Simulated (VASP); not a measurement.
A convergence study with VASP on CsBr (CsCl type): a few settings are varied, all else stays as given below, so the limit is that of these other settings.

```yaml
crystal:
  lattice:
    - [4.29000, 0.00000, 0.00000]
    - [0.00000, 4.29000, 0.00000]
    - [0.00000, 0.00000, 4.29000]
  atoms:
    - { symbol: Cs, position: [0.00000, 0.00000, 0.00000] }
    - { symbol: Br, position: [0.50000, 0.50000, 0.50000] }
```

Method: HSE06 screened hybrid, VASP's PBE PAW potentials (set 64) (plane waves; VASP 6.6.1). The last row used: 520 eV cut-off, 4×4×4 Γ-centred mesh, Gaussian smearing of 0.050 eV, potentials Cs_sv Br.

| setting | E (eV/atom) | pressure (GPa) | electronic steps |
|---|---|---|---|
| ENCUT = 300, PRECFOCK = Fast | -3.5038 | 0.68 | 20 |
| ENCUT = 400, PRECFOCK = Fast | (withheld) | 0.69 | 20 |
| ENCUT = 520, PRECFOCK = Fast | (withheld) | (withheld) | 20 |
| ENCUT = 300, PRECFOCK = Normal | -3.5042 | 0.67 | 20 |
| ENCUT = 400, PRECFOCK = Normal | -3.5047 | 0.69 | 20 |
| ENCUT = 520, PRECFOCK = Normal | -3.5042 | 0.71 | 20 |
| ENCUT = 300, PRECFOCK = Accurate | -3.5042 | 0.67 | 20 |
| ENCUT = 400, PRECFOCK = Accurate | -3.5047 | 0.69 | 20 |
| ENCUT = 520, PRECFOCK = Accurate | -3.5042 | 0.71 | 20 |

Problem. Complete the blanks.

Solution. 
- ENCUT = 520, PRECFOCK = Fast, E (eV/atom): -3.5037
- ENCUT = 520, PRECFOCK = Fast, pressure (GPa): 0.72
- ENCUT = 400, PRECFOCK = Fast, E (eV/atom): -3.5041

Left out are rungs that failed or repeat a setting and relaxations that didn't move; long series are thinned to 24 rows.

The compound is CsBr in the CsCl type structure. The cell was not relaxed at this level.
